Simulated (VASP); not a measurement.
All values below come from vdW-DF2, VASP's PBE PAW potentials (set 64) (plane waves; VASP).

A VASP calculation is set up with these files.

File POSCAR:
```
Zn
1.0
  1.3319542436  -2.3070128487   0.0000000000
  1.3319542436   2.3070128487   0.0000000000
  0.0000000000   0.0000000000   6.1555885691
Zn
2
direct
  0.3333330000   0.6666670000   0.2500000000
  0.6666670000   0.3333330000   0.7500000000
```

**KPOINTS**
```
Regular mesh
0
gamma
 15 15 6
0 0 0
```

**INCAR**
```
# general
SYSTEM   = Zn
PREC     = Accurate
ENCUT    = 520
LREAL    = .FALSE.
LASPH    = .TRUE.

# electronic loop
EDIFF    = 1E-7
NELM     = 100
ALGO     = Normal
LMAXMIX  = 4

# smearing
ISMEAR   = 1
SIGMA    = 0.1

# functional
GGA      = ML
LUSE_VDW = .TRUE.
AGGAC    = 0.0
ZAB_VDW  = -1.8867

# ions
IBRION   = 2
NSW      = 30
ISIF     = 4
EDIFFG   = -0.01

# output
LWAVE    = .FALSE.
LCHARG   = .FALSE.
```

POTCAR, in this order: Zn (PBE.64 set). Program: vasp_std.

The resulting files:

**OSZICAR**
```
       N       E                     dE             d eps       ncg     rms          rms(c)
DAV:   1     0.106185180825E+03    0.10619E+03   -0.12838E+04  3496   0.220E+03
DAV:   2     0.802808509173E+01   -0.98157E+02   -0.97024E+02  3592   0.300E+02
DAV:   3     0.462672037856E+01   -0.34014E+01   -0.33976E+01  4288   0.673E+01
DAV:   4     0.461408135730E+01   -0.12639E-01   -0.12638E-01  3888   0.445E+00
DAV:   5     0.461405926354E+01   -0.22094E-04   -0.22094E-04  4304   0.152E-01    0.280E+00
DAV:   6     0.475537874283E+01    0.14132E+00   -0.74117E-01  3592   0.175E+01    0.187E+00
DAV:   7     0.476266926654E+01    0.72905E-02   -0.27557E-02  3840   0.266E+00    0.983E-01
DAV:   8     0.476487644501E+01    0.22072E-02   -0.73636E-03  3784   0.104E+00    0.630E-02
DAV:   9     0.476457168246E+01   -0.30476E-03   -0.97897E-04  4024   0.391E-01    0.368E-02
DAV:  10     0.476452519001E+01   -0.46492E-04   -0.15220E-04  3736   0.141E-01    0.963E-03
DAV:  11     0.476452603237E+01    0.84236E-06   -0.20899E-06  4224   0.173E-02    0.496E-03
DAV:  12     0.476452565007E+01   -0.38230E-06   -0.39738E-06  3632   0.227E-02    0.412E-04
DAV:  13     0.476452564659E+01   -0.34747E-08   -0.11135E-07  3240   0.317E-03
   1 F= 0.47645256E+01 E0= 0.47646462E+01  d E =0.476453E+01
       N       E                     dE             d eps       ncg     rms          rms(c)
DAV:   1     0.475769555409E+01   -0.68301E-02   -0.12516E-01  3944   0.340E+00    0.467E-01
DAV:   2     0.476166544313E+01    0.39699E-02   -0.32428E-03  3728   0.965E-01    0.281E-01
DAV:   3     0.476364747387E+01    0.19820E-02   -0.29819E-03  4360   0.745E-01    0.332E-02
DAV:   4     0.476361654071E+01   -0.30933E-04   -0.49924E-04  3600   0.268E-01    0.224E-02
DAV:   5     0.476361818161E+01    0.16409E-05   -0.14938E-05  4336   0.797E-02    0.897E-03
DAV:   6     0.476361889651E+01    0.71490E-06   -0.33600E-06  3832   0.233E-02    0.207E-03
DAV:   7     0.476361886661E+01   -0.29906E-07   -0.61255E-07  3800   0.142E-02
   2 F= 0.47636189E+01 E0= 0.47637903E+01  d E =-.906780E-03
       N       E                     dE             d eps       ncg     rms          rms(c)
DAV:   1     0.472839278239E+01   -0.35226E-01   -0.73961E-01  3952   0.828E+00    0.113E+00
DAV:   2     0.475092470812E+01    0.22532E-01   -0.18473E-02  3664   0.227E+00    0.683E-01
DAV:   3     0.476243517790E+01    0.11510E-01   -0.17349E-02  4456   0.183E+00    0.787E-02
DAV:   4     0.476226208449E+01   -0.17309E-03   -0.28843E-03  3640   0.647E-01    0.569E-02
DAV:   5     0.476227443024E+01    0.12346E-04   -0.61388E-05  4248   0.145E-01    0.250E-02
DAV:   6     0.476227753493E+01    0.31047E-05   -0.15237E-05  3696   0.467E-02    0.504E-03
DAV:   7     0.476227766537E+01    0.13044E-06   -0.32404E-06  4256   0.314E-02    0.912E-04
DAV:   8     0.476227763891E+01   -0.26465E-07   -0.32288E-07  3056   0.814E-03
   3 F= 0.47622776E+01 E0= 0.47626381E+01  d E =-.224801E-02
       N       E                     dE             d eps       ncg     rms          rms(c)
DAV:   1     0.462762644892E+01   -0.13465E+00   -0.29789E+00  4000   0.166E+01    0.227E+00
DAV:   2     0.471496728759E+01    0.87341E-01   -0.73121E-02  3752   0.451E+00    0.138E+00
DAV:   3     0.476147823309E+01    0.46511E-01   -0.68815E-02  4560   0.375E+00    0.157E-01
DAV:   4     0.476082574001E+01   -0.65249E-03   -0.10689E-02  3624   0.122E+00    0.126E-01
DAV:   5     0.476092329475E+01    0.97555E-04   -0.23547E-04  3888   0.172E-01    0.533E-02
DAV:   6     0.476093132435E+01    0.80296E-05   -0.38682E-05  3776   0.119E-01    0.731E-03
DAV:   7     0.476093109265E+01   -0.23170E-06   -0.49139E-06  4264   0.342E-02    0.261E-03
DAV:   8     0.476093095864E+01   -0.13401E-06   -0.54210E-07  3216   0.824E-03    0.578E-04
DAV:   9     0.476093089458E+01   -0.64063E-07   -0.88529E-08  2656   0.356E-03
   4 F= 0.47609309E+01 E0= 0.47611672E+01  d E =-.359475E-02
       N       E                     dE             d eps       ncg     rms          rms(c)
DAV:   1     0.474044330039E+01   -0.20488E-01   -0.44283E-01  3976   0.639E+00    0.881E-01
DAV:   2     0.475414130554E+01    0.13698E-01   -0.11572E-02  3760   0.184E+00    0.529E-01
DAV:   3     0.476101957764E+01    0.68783E-02   -0.10019E-02  4376   0.139E+00    0.601E-02
DAV:   4     0.476091520525E+01   -0.10437E-03   -0.15423E-03  3600   0.446E-01    0.422E-02
DAV:   5     0.476092027096E+01    0.50657E-05   -0.52260E-05  4160   0.124E-01    0.111E-02
DAV:   6     0.476092266786E+01    0.23969E-05   -0.93775E-06  3840   0.573E-02    0.312E-03
DAV:   7     0.476092294448E+01    0.27662E-06   -0.10097E-06  4200   0.153E-02    0.974E-04
DAV:   8     0.476092282768E+01   -0.11680E-06   -0.21759E-07  2896   0.652E-03    0.307E-04
DAV:   9     0.476092284929E+01    0.21611E-07   -0.15005E-08  1776   0.211E-03
   5 F= 0.47609228E+01 E0= 0.47611534E+01  d E =-.360280E-02
       N       E                     dE             d eps       ncg     rms          rms(c)
DAV:   1     0.475407179213E+01   -0.68510E-02   -0.14450E-01  3976   0.365E+00    0.503E-01
DAV:   2     0.475849685615E+01    0.44251E-02   -0.36335E-03  3728   0.105E+00    0.303E-01
DAV:   3     0.476078370986E+01    0.22869E-02   -0.33033E-03  4448   0.815E-01    0.345E-02
DAV:   4     0.476074756418E+01   -0.36146E-04   -0.54109E-04  3592   0.278E-01    0.245E-02
DAV:   5     0.476075004899E+01    0.24848E-05   -0.11946E-05  4280   0.661E-02    0.940E-03
DAV:   6     0.476075059612E+01    0.54713E-06   -0.24014E-06  3776   0.202E-02    0.202E-03
DAV:   7     0.476075057575E+01   -0.20362E-07   -0.53834E-07  3512   0.128E-02
   6 F= 0.47607506E+01 E0= 0.47609302E+01  d E =-.377507E-02
```

File OUTCAR:
```
------------------------ aborting loop because EDIFF is reached ----------------------------------------
  FORCE on cell =-STRESS in cart. coord.  units (eV):
  Direction    XX          YY          ZZ          XY          YZ          ZX
  --------------------------------------------------------------------------------------
  Total       -0.0143657     -0.0143657     -0.0008622      0.0000000     -0.0000000     -0.0000000
  in kB       -0.6084116     -0.6084118     -0.0365174      0.0000000     -0.0000000     -0.0000000
  external PRESSURE =      -0.4177802 kB  Pullay stress =       0.0000000 kB
  volume of cell :       37.83
      direct lattice vectors                 reciprocal lattice vectors
     1.353018152 -2.343496667 -0.000000000     0.369544192 -0.213356395  0.000000000
     1.353018152  2.343496667 -0.000000000     0.369544192  0.213356395  0.000000000
     0.000000000  0.000000000  5.965418822     0.000000000 -0.000000000  0.167632823
 POSITION                                       TOTAL-FORCE (eV/Angst)
 -----------------------------------------------------------------------------------
      1.35302      0.78117      1.49135         0.000000     -0.000000      0.000000
      1.35302     -0.78117      4.47406         0.000000      0.000000      0.000000
 -----------------------------------------------------------------------------------
    total drift:                               -0.000000      0.000097      0.000002
  FREE ENERGIE OF THE ION-ELECTRON SYSTEM (eV)
  ---------------------------------------------------
  free  energy   TOTEN  =         4.7607505758 eV

  energy  without entropy=        4.7612894980  energy(sigma->0) =        4.76093022

 reached required accuracy - stopping structural energy minimisation
```
(Selected blocks of OUTCAR.)

File CONTCAR:
```
Zn
   1.00000000000000
     1.3530181523225917   -2.3434966674083384   -0.0000000000000000
     1.3530181523225917    2.3434966674083384   -0.0000000000000000
     0.0000000000000000    0.0000000000000000    5.9654188220402080
  Zn
     2
Direct
     0.3333330000000032    0.6666669999999968    0.2500000000000000
     0.6666669999999968    0.3333330000000032    0.7500000000000000
```

### OUTCAR
```
 val. band max:        1.7042992970   @ k =   0.2000   0.1333   0.0000

 cond. band min:       1.8074303151   @ k =   0.2667   0.2667   0.1667


 Fermi energy:         1.7076177233

 k-point     1 :       0.0000    0.0000    0.0000
  band No.  band energies     occupation
      1      -7.2128      2.00000
      2      -6.5666      2.00000
      3      -5.9584      2.00000
      4      -5.7879      2.00000
      5      -5.7879      2.00000
      6      -5.7766      2.00000
      7      -5.7766      2.00000
      8      -5.4028      2.00000
      9      -5.4028      2.00000
     10      -5.3516      2.00000
     11      -5.3516      2.00000
     12      -3.1517      2.00000
     13      -1.0608      2.00000
     14       8.9839      0.00000
     15      13.3430      0.00000
     16      19.2397      0.00000

 k-point     2 :       0.0667    0.0000    0.0000
  band No.  band energies     occupation
      1      -7.0867      2.00000
      2      -6.5060      2.00000
      3      -5.9406      2.00000
      4      -5.8014      2.00000
      5      -5.7896      2.00000
      6      -5.7603      2.00000
      7      -5.7492      2.00000
      8      -5.4287      2.00000
      9      -5.4097      2.00000
     10      -5.3949      2.00000
     11      -5.3540      2.00000
     12      -3.0819      2.00000
     13      -0.8949      2.00000
     14       9.1232      0.00000
     15      13.4109      0.00000
     16      17.3630      0.00000

 k-point     3 :       0.1333    0.0000    0.0000
  band No.  band energies     occupation
      1      -6.7282      2.00000
      2      -6.3524      2.00000
      3      -5.8908      2.00000
      4      -5.8256      2.00000
      5      -5.8085      2.00000
      6      -5.6813      2.00000
      7      -5.6712      2.00000
      8      -5.5273      2.00000
      9      -5.4783      2.00000
     10      -5.4285      2.00000
     11      -5.3617      2.00000
     12      -2.8541      2.00000
     13      -0.4183      2.00000
...
```

The compound is Zn in the hcp structure. This cell is one point of a volume scan, at 0.97 of the reference volume, with its shape relaxed at fixed volume. It is stretched along c, with a c/a ratio far above that of real zinc, and its pressure is close to zero. The pressure changed sign over the last relaxation steps at this same volume, so its sign doesn't tell whether the cell would shrink or grow. Zn is a metal: the band edges printed are only the levels on this k-mesh nearest the Fermi energy, not a gap. Symmetry was kept, so distortions that lower it aren't found.
